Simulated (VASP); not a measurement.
## From VASP inputs to the unnamed code: SrZrO3 (strained cubic perovskite)

INCAR

```
ISMEAR = 0
LASPH = .TRUE.
LREAL = .FALSE.
LCHARG = .FALSE.
NELM = 120
SIGMA = 0.01
PREC = Accurate
NBANDS = 28
EDIFF = 1E-7
IBRION = -1
ENCUT = 520
LWAVE = .FALSE.
METAGGA = R2SCAN
NSW = 0
ALGO = Normal
ISIF = 2
```

KPOINTS

```
KPOINTS created by Atomic Simulation Environment
0
Gamma
6 6 6
0 0 0
```

KPOINTS_OPT

```
special points
5
Reciprocal
0.0000000000 0.0000000000 0.0000000000 1
0.0000000000 0.5000000000 0.0000000000 1
0.5000000000 0.5000000000 0.0000000000 1
0.5000000000 0.5000000000 0.5000000000 1
0.4947920000 -0.5000000000 -0.5000000000 1
```

POSCAR

```
Sr Zr O
 1.0000000000000000
     4.2720976226999996    0.0000000000000000    0.0000000000000000
     0.0000000000000000    4.2720976226999996    0.0000000000000000
     0.0000000000000000    0.0000000000000000    4.0953406196000000
 Sr  Zr  O
   1   1   3
Cartesian
  0.0000000000000000  0.0000000000000000  0.0000000000000000
  2.1360488113499998  2.1360488113499998  2.0476703097999995
  2.1360488113499998  2.1360488113499998  0.0000000000000000
  2.1360488113499998  0.0000000000000000  2.0476703097999995
  0.0000000000000000  2.1360488113499998  2.0476703097999995
```

VASP ran with the recommended PBE PAW datasets (40 valence electrons in the cell).

Task: Write an unnamed-code input for this cell and level of theory.

Result: 

```yaml
crystal:
  lattice:
    - [4.2720976227, 0.0, 0.0]
    - [0.0, 4.2720976227, 0.0]
    - [0.0, 0.0, 4.0953406196]
  atoms:
    - { symbol: Sr, position: [0.0, 0.0, 0.0] }
    - { symbol: Zr, position: [0.5, 0.5, 0.5] }
    - { symbol: O, position: [0.5, 0.5, 0.0] }
    - { symbol: O, position: [0.5, 0.0, 0.5] }
    - { symbol: O, position: [0.0, 0.5, 0.5] }
kpoints:
  mp_grid: { grid: [6, 6, 6] }
  band_path:
    path:
      - [0.0, 0.0, 0.0]
      - [0.0, 0.5, 0.0]
      - [0.5, 0.5, 0.0]
      - [0.5, 0.5, 0.5]
      - [0.494792, -0.5, -0.5]
    npoints: 1
hamiltonian:
  xc: r2scan
scf:
  occupations: { method: fixed }
  n_extra_bands: 5
output:
  forces: true
  stress: true
  eigenvalues: true
```

Other inputs would serve too.

```json
{"": "gap between bands v and c", "VASP": "3.64 eV", "unnamed code": "3.66 eV"}
{"": "least direct gap", "VASP": "3.96 eV", "unnamed code": "3.98 eV"}
{"": "pressure", "VASP": "-6.3 GPa", "unnamed code": "-6.6 GPa"}
```

The two codes use different PAW datasets and cutoffs. VASP's cell holds 40 valence electrons and the unnamed code's 40. The unnamed code's stress includes a Pulay correction; VASP's doesn't.

The r2SCAN single point behind this (5 atoms in its input) took 3.3 min on one MPI rank of Intel Xeon Platinum 8488C. The command was `mpirun -np 1 vasp_std`. The host was shared with other jobs.
